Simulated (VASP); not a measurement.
```
CELL_PARAMETERS angstrom
      1.56908    -2.71773     0.00000
      1.56908     2.71773     0.00000
      0.00000     0.00000     5.46798
ATOMIC_POSITIONS crystal
  Mn 0.00000 0.00000 0.50000
  Mn 0.00000 0.00000 0.00000
  As 0.33333 0.66667 0.25000
  As 0.66667 0.33333 0.75000
```
Starting moments (μB, in the order of the record's atoms Mn Mn As As): 1.8 1.8 -0.1 -0.1.

These are LDA (Ceperley-Alder, Perdew-Zunger), VASP's LDA PAW potentials (set 64) (plane waves; VASP) values and carry that method's errors. Run with 500 eV cut-off, 11×11×6 Γ-centred mesh, first-order Methfessel-Paxton smearing of 0.10 eV, potentials Mn_pv As.

Q: The ions, cell shape and volume at an external pressure of 30.0 GPa are relaxed. Give the cell that the relaxation ends in.

A: 
```
CELL_PARAMETERS angstrom
      1.57098    -2.72101     0.00000
      1.57098     2.72101     0.00000
      0.00000     0.00000     5.47570
ATOMIC_POSITIONS crystal
  Mn 0.00000 0.00000 0.50000
  Mn 0.00000 0.00000 0.00000
  As 0.33333 0.66667 0.25000
  As 0.66667 0.33333 0.75000
```
Space group P6_3/mmc (194), at a tolerance of 0.03 Å. The cell ends with 1.12 μB, on the sites 0.59 0.59 -0.03 -0.03 μB.

Q: How do energy and volume change from the first to the last step?

A: The energy (σ→0) changes by -8.5 meV/atom and the volume by +0.4 %, in 3 ionic steps.

The compound is MnAs in the NiAs type structure. This run relaxes it under an external pressure of 30 GPa. Symmetry was kept, so distortions that lower it aren't found.
